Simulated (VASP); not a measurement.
Consider the following.

```yaml
crystal:
  lattice:
    - [2.06500, -3.57668, 0.00000]
    - [2.06500, 3.57668, 0.00000]
    - [0.00000, 0.00000, 5.79000]
  atoms:
    - { symbol: Mn, position: [0.00000, 0.00000, 0.50000], spin: 3.6 }
    - { symbol: Mn, position: [0.00000, 0.00000, 0.00000], spin: 3.6 }
    - { symbol: Sb, position: [0.33333, 0.66667, 0.25000] }
    - { symbol: Sb, position: [0.66667, 0.33333, 0.75000] }
```

The numbers are results of PBE GGA, VASP's PBE PAW potentials (set 64) (plane waves; VASP), not measurements. Run with 700 eV cut-off, 8×8×5 Γ-centred mesh, first-order Methfessel-Paxton smearing of 0.10 eV, potentials Mn_pv Sb.

The moments were started parallel, and other spin orders were not tried in this run. Unless said otherwise, spin-orbit coupling is left out, though it shifts the bands of the heavy elements here.

Question: Predict the cell moment, energy per atom (σ→0), pressure, band gap (on the k-mesh) with the smallest direct gap where there is one.

Answer: 
| Quantity | Result |
|---|---|
| band gap (on the k-mesh) | none (metal, semimetal or under 0.01 eV) |
| cell moment | 6.70 μB |
| energy per atom (σ→0) | -6.580 eV/atom |
| pressure | -2.70 GPa |

Question: Give the moment on each site (PAW-sphere projection).

Answer: 
| site | moment (μB) |
|---|---|
| Mn1 | 3.39 |
| Mn2 | 3.39 |
| Sb3 | -0.13 |
| Sb4 | -0.13 |

The compound is MnSb in the NiAs type structure. The cell was not relaxed at this level. The run is one of a series of settings (ENCUT = 700 against the base run), some of them coarse on purpose.
